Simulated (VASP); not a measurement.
Level of theory: rev-vdW-DF2, VASP's PBE PAW potentials (set 64) (plane waves; VASP).

The input files of a VASP run:

KPOINTS:
```
Automatic mesh
0
Gamma
7 7 7
0 0 0
```

**POSCAR**
```
Mg2Sn
1.0
  0.0000000000   3.3722823577   3.3722823577
  3.3722823577   0.0000000000   3.3722823577
  3.3722823577   3.3722823577   0.0000000000
Mg Sn
2 1
Cart
  1.6861411789   1.6861411789   1.6861411789
  5.0584235366   5.0584235366   5.0584235366
  0.0000000000   0.0000000000   0.0000000000
```

INCAR:
```
SYSTEM = Mg2Sn
PREC = Accurate; ENCUT = 520; LREAL = .False.
LASPH = .True.
EDIFF = 1E-6; NELM = 100; ALGO = Normal
LMAXMIX = 4
ISMEAR = 1; SIGMA = 0.1
GGA = MK; LUSE_VDW = .True.; AGGAC = 0.0
PARAM1 = 0.1234568; PARAM2 = 0.7114; ZAB_VDW = -1.8867
IBRION = 2; NSW = 60; ISIF = 3
EDIFFG = -0.02
LWAVE = .False.; LCHARG = .False.
```

POTCAR, in this order: Mg Sn_d (PBE.64 set). Program: vasp_std.

Output of the run:

**OSZICAR**
```
       N       E                     dE             d eps       ncg     rms          rms(c)
DAV:   1     0.932543552570E+02    0.93254E+02   -0.85359E+03   525   0.144E+03
DAV:   2     0.452954974483E+01   -0.88725E+02   -0.86601E+02   520   0.310E+02
DAV:   3    -0.231105334990E+01   -0.68406E+01   -0.67183E+01   663   0.852E+01
DAV:   4    -0.248069651568E+01   -0.16964E+00   -0.16959E+00   590   0.143E+01
DAV:   5    -0.248788329134E+01   -0.71868E-02   -0.71865E-02   745   0.283E+00    0.327E+00
DAV:   6    -0.222439304466E+01    0.26349E+00   -0.32270E-01   620   0.258E+00    0.181E+00
DAV:   7    -0.216124511788E+01    0.63148E-01   -0.25038E-01   610   0.332E+00    0.471E-01
DAV:   8    -0.216327787615E+01   -0.20328E-02   -0.16234E-02   635   0.174E+00    0.178E-01
DAV:   9    -0.216353096017E+01   -0.25308E-03   -0.14306E-03   640   0.505E-01    0.335E-02
DAV:  10    -0.216351292619E+01    0.18034E-04   -0.12028E-04   624   0.716E-02    0.120E-02
DAV:  11    -0.216351827996E+01   -0.53538E-05   -0.29326E-05   583   0.555E-02    0.787E-03
DAV:  12    -0.216351815739E+01    0.12257E-06   -0.11733E-06   474   0.161E-02
   1 F= -.21635182E+01 E0= -.21636077E+01  d E =-.216352E+01
       N       E                     dE             d eps       ncg     rms          rms(c)
DAV:   1    -0.218331130761E+01   -0.19793E-01   -0.39350E-01   640   0.107E+01    0.706E-01
DAV:   2    -0.216778884580E+01    0.15522E-01   -0.29642E-02   645   0.287E+00    0.314E-01
DAV:   3    -0.216467262718E+01    0.31162E-02   -0.84557E-03   655   0.146E+00    0.600E-02
DAV:   4    -0.216445095535E+01    0.22167E-03   -0.38745E-04   576   0.203E-01    0.180E-02
DAV:   5    -0.216442652465E+01    0.24431E-04   -0.24763E-05   763   0.481E-02    0.698E-03
DAV:   6    -0.216441785465E+01    0.86700E-05   -0.88533E-06   565   0.493E-02    0.247E-03
DAV:   7    -0.216441723389E+01    0.62076E-06   -0.34879E-07   300   0.739E-03
   2 F= -.21644172E+01 E0= -.21646114E+01  d E =-.899076E-03
```

### OUTCAR
```
------------------------ aborting loop because EDIFF is reached ----------------------------------------
  FORCE on cell =-STRESS in cart. coord.  units (eV):
  Direction    XX          YY          ZZ          XY          YZ          ZX
  --------------------------------------------------------------------------------------
  Total       -0.0235619     -0.0235619     -0.0235619      0.0000000      0.0000000     -0.0000000
  in kB       -0.4869556     -0.4869556     -0.4869556      0.0000000      0.0000000     -0.0000000
  external PRESSURE =      -0.4869556 kB  Pullay stress =       0.0000000 kB
  volume of cell :       77.52
      direct lattice vectors                 reciprocal lattice vectors
    -0.000000000  3.384289102  3.384289102    -0.147741515  0.147741515  0.147741515
     3.384289102 -0.000000000  3.384289102     0.147741515 -0.147741515  0.147741515
     3.384289102  3.384289102  0.000000000     0.147741515  0.147741515 -0.147741515
  FREE ENERGIE OF THE ION-ELECTRON SYSTEM (eV)
  ---------------------------------------------------
  free  energy   TOTEN  =        -2.1644172339 eV

  energy  without entropy=       -2.1649998154  energy(sigma->0) =       -2.16461143

 reached required accuracy - stopping structural energy minimisation
```
(Selected blocks of OUTCAR.)

CONTCAR:
```
Mg2Sn
   1.00000000000000
    -0.0000000000000000    3.3842891015277670    3.3842891015277670
     3.3842891015277670   -0.0000000000000000    3.3842891015277670
     3.3842891015277670    3.3842891015277670    0.0000000000000000
  Mg              Sn
     2     1
Direct
     0.2500000000000000    0.2500000000000000    0.2500000000000000
     0.7500000000000000    0.7500000000000000    0.7500000000000000
     1.0000000000000000    0.0000000000000000    1.0000000000000000
```

The compound is Mg2Sn in the antifluorite structure. This run relaxes it. Symmetry was kept, so distortions that lower it aren't found. The start is the result of an earlier pass.
